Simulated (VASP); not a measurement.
Input:

```
CELL_PARAMETERS angstrom
      2.50614     1.44692     4.49628
     -2.50614     1.44692     4.49628
      0.00000    -2.89384     4.49628
ATOMIC_POSITIONS crystal
  Li 0.71678 0.71678 0.71678
  Li 0.21678 0.21678 0.21678
  Ta 0.00054 0.00054 0.00054
  Ta 0.50054 0.50054 0.50054
  O  0.77553 0.38569 0.13327
  O  0.13327 0.77553 0.38569
  O  0.38569 0.13327 0.77553
  O  0.63327 0.88569 0.27553
  O  0.88569 0.27553 0.63327
  O  0.27553 0.63327 0.88569
```

Computed with PBEsol GGA, VASP's PBE PAW potentials (set 64) (plane waves; VASP). Numerical set-up: 400 eV cut-off, 4×4×4 Γ-centred mesh, Gaussian smearing of 0.010 eV, potentials Li_sv Ta_pv O.

At this cut-off the stress carries a Pulay error, which pulls relaxed volumes low.

Task: Give the stress tensor in GPa (positive for a compressed cell).

Result: 
```
13.16   0.00   0.00
 0.00  13.16   0.00
 0.00   0.00  10.98
```
The pressure is its mean diagonal, 12.43 GPa.

The structure comes from a computed database's LiTaO3 entry; how it stands against other phases isn't given here. The cell was not relaxed at this level.
